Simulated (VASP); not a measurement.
The system is Si2P.

```
Si P
1.0
     4.29117    0.00000    0.00000
     0.00000    4.29117    0.00000
     0.00000    0.00000    2.63856
Si P
2 1
Direct
  0.50000 0.00000 0.50000
  0.00000 0.50000 0.50000
  0.00000 0.00000 0.00000
```

The cell was built by a generator and needn't be a form met in nature.

* Program: VASP 6.6.1
* Task: relaxation of cell and atoms
* Functional: PBE
* Potentials or basis: VASP PAW PBE potentials, release 64 (Si, P)
* Cutoff: 520 eV
* k mesh: 5 × 5 × 8
* Occupations: gaussian, width 0.15 eV
* Spin: no spin polarisation

At the start: pressure 3.2 GPa; volume 16.20 Å³/atom.

Problem. How do energy, volume and symmetry change on relaxing?

Solution. Over 8 steps the energy falls by 395.8 meV/atom and the volume is 16.47 Å³/atom (+1.7 %); space group P4/mmm (No. 123, to 0.05 Å).

Step by step:
```
step  energy change (eV)  largest force (eV/Å)  pressure (GPa)  volume (Å³)
   1              0.0000                0.0000            3.15        48.59
   2             -0.4076                0.0000           -1.42        50.75
   3             -0.7331                0.0000           -7.41        56.36
   4             -0.9748                0.0000           -4.27        53.49
   5             -0.7801                0.0000           12.72        44.05
   6             -1.1653                0.0000           -1.42        50.70
   7             -1.1535                0.0000            2.36        47.99
   8             -1.1874                0.0000            0.32        49.40
```

Final structure:
```cif
data_structure
_symmetry_space_group_name_H-M 'P 1'
_symmetry_Int_Tables_number 1
_cell_length_a 3.6493
_cell_length_b 3.6493
_cell_length_c 3.7095
_cell_angle_alpha 90.000
_cell_angle_beta 90.000
_cell_angle_gamma 90.000
_cell_volume 49.40
loop_
_atom_site_label
_atom_site_type_symbol
_atom_site_fract_x
_atom_site_fract_y
_atom_site_fract_z
_atom_site_occupancy
Si1 Si 0.50000 0.00000 0.50000 1
Si2 Si 0.00000 0.50000 0.50000 1
P1 P 0.00000 0.00000 0.00000 1
```

Caveat: the relaxation stopped at a loose force limit of 0.08 eV/Å, so its end isn't a converged minimum.

Time and hardware: the PBE cell relaxation behind this (3 atoms in its input) took 14 s of wall time on one MPI rank of AMD EPYC 9R45 (Zen 5). The command was `mpirun -np 1 vasp_std > vasp.out`. The host was shared with other jobs.
